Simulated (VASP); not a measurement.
Data:

```
TlBr
1.0
    4.04867     0.00000     0.00000
    0.00000     5.72568     0.00000
    0.00000     0.00000    29.53474
Tl Br
5 5
Direct
  0.00000   0.50000   0.30614
  0.00000   0.00000   0.40307
  0.00000   0.50000   0.50000
  0.00000   0.00000   0.59693
  0.00000   0.50000   0.69386
  0.50000   0.00000   0.30614
  0.50000   0.50000   0.40307
  0.50000   0.00000   0.50000
  0.50000   0.50000   0.59693
  0.50000   0.00000   0.69386
```

Computed with PBE GGA, VASP's PBE PAW potentials (set 64) (plane waves; VASP 6.6.1). Numerical set-up: PREC = Normal, EDIFF = 1E-5, 400 eV cut-off, 5×4×1 Γ-centred mesh, Gaussian smearing of 0.050 eV, potentials Tl_d Br.

Q: The ions are relaxed. Predict the relaxed structure.

A: 
```
TlBr
1.0
    4.04867     0.00000     0.00000
    0.00000     5.72568     0.00000
    0.00000     0.00000    29.53474
Tl Br
5 5
Direct
  0.00000   0.50000   0.30908
  0.00000   0.00000   0.40074
  0.00000   0.50000   0.50000
  0.00000   0.00000   0.59926
  0.00000   0.50000   0.69092
  0.50000   0.00000   0.30743
  0.50000   0.50000   0.40034
  0.50000   0.00000   0.50000
  0.50000   0.50000   0.59966
  0.50000   0.00000   0.69257
```

Q: How much energy does the relaxation gain?

A: The energy (σ→0) changes by -3.2 meV/atom, in 8 ionic steps.

```tsv
step	E(σ→0) (eV)	max force (eV/Å)	pressure (GPa)	volume (Å³)
1	-27.3837	0.131	-0.29	684.66
2	-27.3877	0.120	-0.29	684.66
3	-27.3982	0.094	-0.27	684.66
4	-27.4114	0.064	-0.23	684.66
5	-27.3988	0.183	-0.09	684.66
6	-27.4135	0.057	-0.20	684.66
7	-27.4136	0.056	-0.19	684.66
8	-27.4154	0.025	-0.18	684.66
```

The cell is a thin slab with vacuum, built from TlBr (CsCl type): (110) face.
